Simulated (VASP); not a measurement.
Computed with PBE GGA, VASP's PBE PAW potentials (set 64) (plane waves; VASP).

VASP ran on this input.

### KPOINTS
```
Automatic mesh
0
Gamma
7 7 7
0 0 0
```

### POSCAR
```
FeO
1.0
  4.4369510000   2.2184760000   2.2184760000
  2.2184760000   4.4369510000   2.2184760000
  2.2184760000   2.2184760000   4.4369510000
Fe O
2 2
Cart
  0.0000000000   0.0000000000   0.0000000000
  4.4369515000   4.4369515000   4.4369515000
  2.2184757500   2.2184757500   2.2184757500
  6.6554272500   6.6554272500   6.6554272500
```

INCAR:
```
ALGO = Normal
EDIFF = 1E-6
ENCUT = 400
GGA = PE
ISIF = 2
ISMEAR = -1
ISPIN = 2
LASPH = .TRUE.
LCHARG = .FALSE.
LMAXMIX = 4
LORBIT = 11
LREAL = .FALSE.
LWAVE = .FALSE.
MAGMOM = 4.0 -4.0 2*0.0
NELM = 100
PREC = Accurate
SIGMA = 0.01
SYSTEM = FeO
```

POTCAR, in this order: Fe O (PBE.64 set). Program: vasp_std.

At this cut-off the stress carries a Pulay error, which pulls relaxed volumes low.

Q: Predict the energy per atom (σ→0), cell moment, pressure, band gap (on the k-mesh).

A: 
```json
{
 "energy per atom (σ→0)": "-7414 meV/atom",
 "cell_moment": "0.00 μB",
 "band gap (on the k-mesh)": "none (metal, semimetal or under 0.01 eV)",
 "pressure": "-188.7 kbar"
}
```

OSZICAR:
```
...
DAV:  11    -0.296571885285E+02   -0.11398E-02   -0.39242E-02  4970   0.224E+00    0.214E-01
DAV:  12    -0.296575717587E+02   -0.38323E-03   -0.14465E-03  4510   0.436E-01    0.116E-01
DAV:  13    -0.296577061010E+02   -0.13434E-03   -0.36895E-04  4756   0.246E-01    0.900E-02
DAV:  14    -0.296576816970E+02    0.24404E-04   -0.19340E-04  5134   0.249E-01    0.262E-02
DAV:  15    -0.296576911729E+02   -0.94760E-05   -0.63714E-05  4846   0.730E-02    0.154E-02
DAV:  16    -0.296576922324E+02   -0.10595E-05   -0.37199E-06  2778   0.332E-02    0.485E-03
DAV:  17    -0.296576928655E+02   -0.63316E-06   -0.10306E-06  1636   0.169E-02
   1 F= -.29657693E+02 E0= -.29656526E+02  d E =-.233455E-02  mag=     0.0000
```

The structure is a typed FeO crystal. The cell was not relaxed at this level. The k-mesh is coarse (spacing up to 0.34 per Å, 2π included), so the numbers may not be converged in it.
